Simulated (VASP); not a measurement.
NiSi2 (fluorite) is relaxed at rising pressure, each step from the one before. Symmetry mostly holds the structure type, and other phases were not tried. The k-mesh is the same at every pressure.

Consider the following.

```xyz
3
Lattice="0.0000 2.6960 2.6960 2.6960 0.0000 2.6960 2.6960 2.6960 0.0000" Properties=species:S:1:pos:R:3 pbc="T T T"
Si     1.3480     1.3480     1.3480
Si     4.0440     4.0440     4.0440
Ni     0.0000     0.0000     0.0000
```

Computed with PBEsol GGA, VASP's PBE PAW potentials (set 64) (plane waves; VASP 6.6.1). Settings: 500 eV cut-off, 10×10×10 Γ-centred mesh, first-order Methfessel-Paxton smearing of 0.10 eV, potentials Si Ni.

| P (GPa) | V (Å³/atom) | H − H(0) (eV/atom) | space group | gap on the mesh (eV) | k-mesh |
|---|---|---|---|---|---|
| 0 | 13.06 | 0.000 | Fm-3m | 0.00 | 10×10×10 |
| 5 | (withheld) | (withheld) | Fm-3m | 0.00 | 10×10×10 |
| 10 | (withheld) | (withheld) | Fm-3m | 0.00 | 10×10×10 |
| 20 | 11.81 | 1.547 | Fm-3m | 0.00 | 10×10×10 |
| 30 | 11.38 | 2.270 | Fm-3m | 0.00 | 10×10×10 |
| 45 | 10.86 | 3.311 | Fm-3m | 0.00 | 10×10×10 |

### Question
Some entries are withheld; supply them.

### Answer

- 5, V (Å³/atom): 12.70
- 5, H − H(0) (eV/atom): 0.402
- 10, V (Å³/atom): 12.37
- 10, H − H(0) (eV/atom): 0.793

Pressures at which the relaxation failed are left out.

The compound is NiSi2 in the fluorite structure. The run is not spin-polarised, so no magnetic state was tried.
